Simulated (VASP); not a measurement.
Crystal: HfTeSe.

```
Hf Te Se
1.0
     7.69247   -0.04078    0.13155
    -3.88155    6.69460   -0.10146
     0.12148   -0.03805    7.02857
Hf Te Se
4 4 4
Direct
  0.97307 0.98874 0.98667
  0.98184 0.47262 0.01491
  0.51385 0.99145 0.00283
  0.46552 0.45594 0.01897
  0.16568 0.32021 0.26239
  0.15242 0.82657 0.26579
  0.67107 0.32587 0.25065
  0.66511 0.85621 0.24439
  0.34894 0.15678 0.80999
  0.33080 0.67080 0.79721
  0.83644 0.15860 0.77486
  0.82489 0.68239 0.79376
```

The cell was built by a generator and needn't be a form met in nature.

```yaml
Program: VASP 6.6.1
Task: relaxation of cell and atoms
Functional: PBE
Potentials_or_basis: VASP PAW PBE potentials, release 64 (Hf_pv, Te, Se)
Cutoff: 520 eV
k_mesh: 4 × 4 × 3
Occupations: gaussian, width 0.15 eV
Spin: no spin polarisation
```

At the start: pressure 4.8 GPa; volume 30.06 Å³/atom.

Where does the relaxation end?

Over 25 steps the energy falls by 151.1 meV/atom and the volume is 30.84 Å³/atom (+2.6 %); space group P1 (No. 1, to 0.05 Å).

Step by step:
```csv
step,energy change (eV),largest force (eV/Å),pressure (GPa),volume (Å³)
1,0.0000,3.0656,4.85,360.73
2,-0.5566,1.5935,-5.81,410.18
3,-1.1041,1.0912,-2.24,387.62
4,-1.5766,0.7537,-0.41,374.00
5,-1.6361,0.8155,0.73,367.57
6,-1.7436,0.3744,-0.13,370.66
7,-1.7569,0.3976,-0.51,372.24
8,-1.7860,0.3010,0.46,367.55
9,-1.7864,0.2970,0.35,368.08
10,-1.7981,0.1608,-0.15,370.25
11,-1.7981,0.1687,-0.16,370.42
12,-1.8047,0.1131,0.00,369.54
13,-1.8057,0.1153,0.06,369.17
14,-1.8049,0.1218,0.26,368.43
15,-1.8059,0.1196,0.12,368.97
16,-1.8087,0.0779,-0.10,370.11
17,-1.8087,0.0773,-0.09,370.14
18,-1.8107,0.0712,0.05,369.48
19,-1.8109,0.0713,0.07,369.26
20,-1.8108,0.0962,0.16,368.80
21,-1.8110,0.0826,0.16,369.09
22,-1.8118,0.0645,0.12,369.34
23,-1.8123,0.0463,0.02,369.74
24,-1.8126,0.0344,0.01,369.85
25,-1.8129,0.0299,-0.03,370.09
```

Final structure:
```
Hf Te Se
1.0
     7.72100    0.00011    0.04716
    -3.86063    6.68583   -0.02690
     0.04296   -0.00364    7.16953
Hf Te Se
4 4 4
Direct
  0.99435 0.99227 0.99982
  0.99514 0.49320 0.00076
  0.49457 0.99231 0.00029
  0.49381 0.49146 0.00170
  0.15761 0.32500 0.26134
  0.15774 0.82566 0.26098
  0.65822 0.32524 0.26112
  0.65884 0.82646 0.26070
  0.33035 0.15909 0.79379
  0.32955 0.65818 0.79417
  0.82986 0.15887 0.79384
  0.82956 0.65846 0.79391
```

The PBE cell relaxation behind this (12 atoms in its input) took 15 min on 4 MPI ranks of Intel Xeon Platinum 8559C (Emerald Rapids). Launch command: `mpirun -np 4 vasp_std > vasp.out`. The host was shared, so the time is rough.
